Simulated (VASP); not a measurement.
# Mo11P9 in VASP: notebook

Mo11P9 is run at these levels: PBE; tasks: single point.

All numbers are computed with VASP 6.6.1; they aren't measurements. Logs are shortened: lines on timing, memory, paths and dates and some standing lists are left out, and cuts for length are marked.

## Step 1: The cell of the first run

The cell holds a disordered packing, 20 atoms: a = 6.098 Å, b = 6.724 Å, c = 6.751 Å, α = 87.12°, β = 86.81°, γ = 91.49°.

## Step 2: Single point, PBE

File INCAR:

```
SYSTEM = Mo11P9
PREC     = Accurate       ! precision mode
ENCUT    = 520            ! plane-wave cutoff, eV
EDIFF    = 1E-6           ! SCF threshold, eV
ISMEAR   = -1             ! smearing method
SIGMA    = 0.2473         ! smearing width, eV
LREAL    = Auto         
LASPH    = .TRUE.         ! aspherical terms in the spheres
NELM     = 80             ! most SCF steps
ALGO     = Normal         ! electronic algorithm
ISIF     = 2              ! what is computed and relaxed
LWAVE    = .FALSE.        ! write WAVECAR
LCHARG   = .FALSE.        ! write CHGCAR
GGA      = PE             ! functional
NBANDS   = 116            ! bands
ISYM     = 0
```

File KPOINTS:

```
Automatic mesh
0
Gamma
  1 1 1
  0.25 0.25 0.25
```

File POSCAR:

```
Mo11P9
1.0
    6.0950450000     -0.0853850000      0.1792640000
   -0.0853850000      6.7216350000      0.1703940000
    0.1792640000      0.1703940000      6.7463690000
Mo P
11 9
Direct
    0.7280689916      0.7934458230      0.1701407131
    0.7582270064      0.4001250521      0.8465947068
    0.3994932600      0.5690139114      0.0815046855
    0.5829136312      0.1798212916      0.2009283960
    0.9627708173      0.4320103129      0.1973164953
    0.1805607452     -0.0589958986      0.1421298636
    0.3523423058      0.8677261423      0.4842443959
    0.5582060474      1.0192370857      0.8433850664
    0.0988871865      0.4054396548      0.5667987628
    0.6208333432      0.5323049948      0.4469815325
    0.9380031980      0.0204412304      0.5125997009
    0.2645156518      0.2586862871      0.9940541757
    0.2338663885      0.1829970141      0.3611602897
    0.2019071432     -0.0838072847      0.8012595481
    0.9252309538      0.0865220494      0.9602228340
   -0.0364436754      0.6735131930      0.4321713550
    0.0722670348      0.6393527855      0.9041542560
    0.3810041841      0.5519354407      0.7078797763
    0.7473153266      0.7663804496      0.7908662623
    0.6151648302      0.2151081983      0.5359229454
```

Potentials or basis: VASP PAW PBE potentials, release 64 (Mo_sv, P).

Launch:

```
$ cat potpaw_PBE.64/Mo_sv/POTCAR potpaw_PBE.64/P/POTCAR > POTCAR
$ mpirun -np 1 vasp_std > vasp.out
```

OUTCAR:

```text
SYSTEM = Mo11P9
   PREC = Accurate
   ENCUT = 520
   EDIFF = 1E-6
   ISMEAR = -1
   LREAL = Auto
   LASPH = .TRUE.
   NELM = 80
   ISIF = 2
   GGA = PE
   ISYM = 0

 ion  position               nearest neighbor table
   1  0.728  0.793  0.170-  16 2.46  10 2.55  19 2.57   3 2.59  15 2.60   4 2.78   5 2.86   8 2.87
                             6 2.90  17 2.93   7 3.10  11 3.15
   2  0.758  0.400  0.847-  15 2.47  19 2.48  17 2.53  20 2.67   9 2.73  18 2.73   5 2.75   8 2.81
                             4 2.89   3 2.92  10 2.97  12 3.22
   3  0.399  0.569  0.082-  12 2.34  17 2.43  18 2.54   1 2.59   5 2.85  10 2.88   6 2.90   2 2.92
                             4 2.96  19 3.04   8 3.45   7 3.46
   4  0.583  0.180  0.201-  20 2.30  13 2.33  12 2.51  15 2.68   8 2.70   1 2.78   5 2.83   2 2.89
                             6 2.95   3 2.96  10 2.97   7 3.03  11 3.27
   5  0.963  0.432  0.197-  16 2.33  17 2.42  12 2.57  13 2.63   9 2.67  10 2.73   2 2.75   4 2.83
                             3 2.85   1 2.86  15 2.90  11 3.40
   6  0.181  0.941  0.142-  15 2.25  13 2.28  14 2.31  12 2.34   7 2.62  17 2.74  16 2.84   1 2.90
                             3 2.90  11 2.91   4 2.95   8 2.99
   7  0.352  0.868  0.484-  14 2.32  13 2.38  18 2.56   6 2.62  16 2.73  11 2.75  10 2.83  20 2.85
                             8 3.00   4 3.03   1 3.10   9 3.44   3 3.46
   8  0.558  0.019  0.843-  19 2.11  14 2.30  20 2.41  15 2.45  12 2.64   4 2.70   2 2.81   1 2.87
                             6 2.99   7 3.00  11 3.13   3 3.45
   9  0.099  0.405  0.567-  16 2.18  13 2.23  18 2.24   5 2.67   2 2.73  11 2.79  17 2.83  10 3.19
                            20 3.21  12 3.23  10 3.32   7 3.44
  10  0.621  0.532  0.447-  20 2.19  18 2.24  16 2.27   1 2.55   5 2.73   7 2.83   3 2.88   2 2.97
                             4 2.97  19 2.99   9 3.19   9 3.32
  11  0.938  0.020  0.513-  13 2.25  20 2.39  16 2.43  19 2.67  14 2.67   7 2.75   9 2.79   6 2.91
                            15 3.07   8 3.13   1 3.15   4 3.27   5 3.40
  12  0.265  0.259  0.994-   3 2.34   6 2.34  15 2.37  13 2.50   4 2.51   5 2.57   8 2.64  14 2.73
                            18 2.74  17 2.89   2 3.22   9 3.23
  13  0.234  0.183  0.361-   9 2.23  11 2.25   6 2.28   4 2.33   7 2.38  12 2.50   5 2.63  20 2.67

  14  0.202  0.916  0.801-  17 2.08   8 2.30  15 2.31   6 2.31   7 2.32  11 2.67  12 2.73  18 2.79
                            19 2.93
  15  0.925  0.087  0.960-   6 2.25  14 2.31  12 2.37   8 2.45   2 2.47   1 2.60   4 2.68  19 2.72
                             5 2.90  11 3.07
  16  0.964  0.674  0.432-   9 2.18  10 2.27   5 2.33  11 2.43   1 2.46   7 2.73  19 2.80   6 2.84

  17  0.072  0.639  0.904-  14 2.08  19 2.33  18 2.35   5 2.42   3 2.43   2 2.53   6 2.74   9 2.83
                            12 2.89   1 2.93
  18  0.381  0.552  0.708-  10 2.24   9 2.24  17 2.35   3 2.54   7 2.56  19 2.73   2 2.73  12 2.74
                            14 2.79
  19  0.747  0.766  0.791-   8 2.11  17 2.33   2 2.48   1 2.57  11 2.67  15 2.72  18 2.73  16 2.80
                            14 2.93  10 2.99   3 3.04
  20  0.615  0.215  0.536-  10 2.19   4 2.30  11 2.39   8 2.41   2 2.67  13 2.67   7 2.85   9 3.21

IMPORTANT INFORMATION: All symmetrisations will be switched off!
NOSYMM: (Re-)initialisation of all symmetry stuff for point group C_1.

----------------------------------------------------------------------------------------

                                     Primitive cell

  volume of cell :     275.9424

  direct lattice vectors                    reciprocal lattice vectors
     6.095045000 -0.085385000  0.179264000     0.164228473  0.002198228 -0.004419387
    -0.085385000  6.721635000  0.170394000     0.002198228  0.148898067 -0.003819151
     0.179264000  0.170394000  6.746369000    -0.004419387 -0.003819151  0.148441776

  length of vectors
     6.098278424  6.724336531  6.750901005     0.164302631  0.148963258  0.148556649

  position of ions in fractional coordinates (direct lattice)
     0.728068992  0.793445823  0.170140713
     0.758227006  0.400125052  0.846594707
     0.399493260  0.569013911  0.081504686
     0.582913631  0.179821292  0.200928396
     0.962770817  0.432010313  0.197316495
     0.180560745  0.941004101  0.142129864
[... 12 lines left out ...]
     0.747315327  0.766380450  0.790866262
     0.615164830  0.215108198  0.535922945

  ion indices of the primitive-cell ions
   primitive index   ion index
                 1           1
                 2           2
                 3           3
                 4           4
                 5           5
                 6           6
[... 12 lines left out ...]
                19          19
                20          20

----------------------------------------------------------------------------------------

 KPOINTS: Automatic mesh

Automatic generation of k-mesh.
 Grid dimensions read from file:
 generate k-points for:    1    1    1

 Generating k-lattice:

  Cartesian coordinates                     Fractional coordinates (reciprocal lattice)
     0.164228473  0.002198228 -0.004419387     1.000000000 -0.000000000  0.000000000
     0.002198228  0.148898067 -0.003819151    -0.000000000  1.000000000  0.000000000
    -0.004419387 -0.003819151  0.148441776     0.000000000  0.000000000  1.000000000

  Length of vectors
     0.164302631  0.148963258  0.148556649

  Shift w.r.t. Gamma in fractional coordinates (k-lattice)
     0.250000000  0.250000000  0.250000000

 Subroutine IBZKPT returns following result:
 ===========================================

 Found      1 irreducible k-points:

 Following reciprocal coordinates:
            Coordinates               Weight
  0.250000  0.250000  0.250000      2.000000
   k-points           NKPTS =      1   k-points in BZ     NKDIM =      1   number of bands    NBANDS=    116
   number of dos      NEDOS =    301   number of ions     NIONS =     20
   total plane-waves  NPLWV = 120000
   dimension x,y,z NGX =    48 NGY =   50 NGZ =   50
   dimension x,y,z NGXF=    96 NGYF=  100 NGZF=  100
   ions per type =              11   9
   NGX,Y,Z   is equivalent  to a cutoff of  13.09, 12.36, 12.31 a.u.
   NGXF,Y,Z  is equivalent  to a cutoff of  26.17, 24.72, 24.63 a.u.
 SYSTEM =  Mo11P9
   PREC   = accura    normal or accurate (medium, high low for compatibility)
   ISTART =      0    job   : 0-new  1-cont  2-samecut
   ICHARG =      2    charge: 1-file 2-atom 10-const
   ISPIN  =      1    spin polarized calculation?
   LNONCOLLINEAR =      F non collinear calculations
   LSORBIT =      F    spin-orbit coupling
   LASPH  =      T    aspherical Exc in radial PAW
   ENCUT  =  520.0 eV  38.22 Ry    6.18 a.u.  11.34 12.50 12.55*2*pi/ulx,y,z
   NELM   =     80;   NELMIN=  2; NELMDL= -5     # of ELM steps
   EDIFF  = 0.1E-05   stopping-criterion for ELM
   LREAL  =      T    real-space projection
   EDIFFG = 0.1E-04   stopping-criterion for IOM
   NSW    =      0    number of steps for IOM
   IBRION =     -1    ionic relax: 0-MD 1-quasi-New 2-CG
   NFREE  =      0    steps in history (QN), initial steepest desc. (CG)
   ISIF   =      2    stress and relaxation
   ISYM   =      0    0-nonsym 1-usesym 2-fastsym
   POTIM  = 0.5000    time-step for ionic-motion
   TEBEG  =    0.0;   TEEND  =   0.0 temperature during run
   PSTRESS=    0.0 pullay stress
   NELECT =     199.0000    total number of electrons
   NUPDOWN=      -1.0000    fix difference up-down
   EMIN   =  10.00;   EMAX   =-10.00  energy-range for DOS
   EFERMI =   0.00;   METHOD = LEGACY
   ISMEAR =    -1;   SIGMA  =   0.25  broadening in eV -4-tet -1-fermi 0-gaus
   EFERMI_NEDOS =   21; number of points for ismear=-14 and -15
   IALGO  =     38    algorithm
   IMIX   =      4    mixing-type and parameters
     AMIX     =   0.40;   BMIX     =  1.00
     AMIX_MAG =   1.60;   BMIX_MAG =  1.00
  volume/ion in A,a.u.               =      13.80        93.11
  Fermi-wavevector in a.u.,A,eV,Ry     =   1.468091  2.774290 29.324527  2.155292
  Thomas-Fermi vector in A             =   2.583631
   LORBIT       =      0    0 simple, 1 ext, 2 COOP (PROOUT), +10 PAW based schemes
   GGA     = PE    functional components
   LHFCALC =     F    Hartree Fock is set to
   AEXX    =    0.0000 exact exchange contribution
   IVDW    =     0    specifies the selected vdW correction
   LEPSILON=     F    determine dielectric tensor
   LRPA    =     F    only Hartree local field effects (RPA)
 non-spin polarized calculation
  energy-cutoff  :      520.00
  volume of cell :      275.94
 maximum number of plane-waves:      7423
 NGX is ok and might be reduce to    48
   NGX = 23   NGY = 25   NGZ = 25

 number of electron     199.0000008 magnetization

 Free energy of the ion-electron system (eV)
  ---------------------------------------------------
  ext. energy  EPLUGINS =         0.00000000
  ---------------------------------------------------
  free energy    TOTEN  =      -165.61944676 eV

  energy without entropy =     -162.75346461  energy(sigma->0) =     -164.18645569

 E-fermi :  12.7342     XC(G=0): -12.9109

 val. band max:       12.6125266438   @ k =   0.2500   0.2500   0.2500
 cond. band min:      12.7996568782   @ k =   0.2500   0.2500   0.2500
 fundamental gap:      0.1871302344
 Fermi energy:        12.7342210127

 k-point     1 :       0.2500    0.2500    0.2500
  band No.  band energies     occupation
      1     -48.3686      2.00000
      2     -48.2773      2.00000
      3     -48.2600      2.00000
      4     -48.2480      2.00000
      5     -48.2106      2.00000
      6     -48.1631      2.00000
[... 103 lines left out ...]
    110      14.0898      0.00829
    111      14.3238      0.00323
 [bands above 111 left out]

------------------------ aborting loop because EDIFF is reached ----------------------------------------

  FORCE on cell =-STRESS in cart. coord.  units (eV):
  Direction    XX          YY          ZZ          XY          YZ          ZX
  --------------------------------------------------------------------------------------
  -------------------------------------------------------------------------------------
  Total       46.4525653     51.6010619     42.4653922     -3.0626103      2.7176086      0.4020589
  in kB      269.7129985    299.6062123    246.5626643    -17.7821354     15.7789855      2.3344354
  external PRESSURE =     271.9606250 kB  Pullay stress =       0.0000000 kB

 VOLUME and BASIS-vectors are now :
 -----------------------------------------------------------------------------
  energy-cutoff  :      520.00
  volume of cell :      275.94
      direct lattice vectors                 reciprocal lattice vectors
     6.095045000 -0.085385000  0.179264000     0.164228473  0.002198228 -0.004419387
    -0.085385000  6.721635000  0.170394000     0.002198228  0.148898067 -0.003819151
     0.179264000  0.170394000  6.746369000    -0.004419387 -0.003819151  0.148441776

 POSITION                                       TOTAL-FORCE (eV/Angst)
 -----------------------------------------------------------------------------------
      4.40037      5.30008      1.41355         0.638388      1.458343     -0.737659
      4.73903      2.76901      5.91554        -0.559999     -0.779297     -0.081333
      2.40096      3.80448      0.71843         0.974945      1.407989     -0.184431
      3.57355      1.19316      1.49067         0.701458      0.023281     -0.772282
      5.86662      2.85523      1.57737         0.268287     -1.900532     -1.473223
      1.04566      6.33389      1.15157        -0.061900     -4.396909     -0.010859
[... 12 lines left out ...]
      4.63126      5.22228      5.60003         1.206867     -3.336487     -1.342482
      3.82716      1.48467      3.76246         0.445115     -2.714497      2.778307
 -----------------------------------------------------------------------------------
    total drift:                               -0.000243     -0.004031     -0.002490

  FREE ENERGIE OF THE ION-ELECTRON SYSTEM (eV)
  ---------------------------------------------------
  free  energy   TOTEN  =      -165.6194467623 eV

  energy  without entropy=     -162.7534646089  energy(sigma->0) =     -164.18645569
```

It took 2.7 min on 1 thread of Intel Xeon 8259CL, shared host; peak memory 0.34 GiB.

Results:

| Item | Value |
| --- | --- |
| Free energy | -165.6194 eV |
| Pressure | 27.2 GPa |
| Largest force | 4.768 eV/Å |
| Band gap on the k mesh | zero (an odd number of electrons rules out a gap without spin polarisation) |

Forces on the atoms (eV/Å):
```
Mo   0.638  1.458 -0.738
Mo  -0.560 -0.779 -0.081
Mo   0.975  1.408 -0.184
Mo   0.701  0.023 -0.772
Mo   0.268 -1.901 -1.473
Mo  -0.062 -4.397 -0.011
Mo   2.026 -2.524  0.757
Mo  -1.575  3.991 -0.472
Mo  -0.248 -0.387  2.080
Mo  -1.466  1.280 -0.568
Mo  -2.755 -1.359  1.951
P    1.902  0.689 -1.383
P    1.587  2.314 -0.483
P   -0.868  0.837 -2.574
P   -3.381  2.015 -0.158
P    1.591  4.415 -0.840
P   -1.455 -2.097  0.671
P    1.028  1.064  2.842
P    1.207 -3.336 -1.342
P    0.445 -2.714  2.778
```

Caveat: the k points lie up to 1.03 Å⁻¹ apart, too coarse for converged energies and pressures of a metal; the atoms stand as in a frame of molecular dynamics.

[end of part 1 of 3]
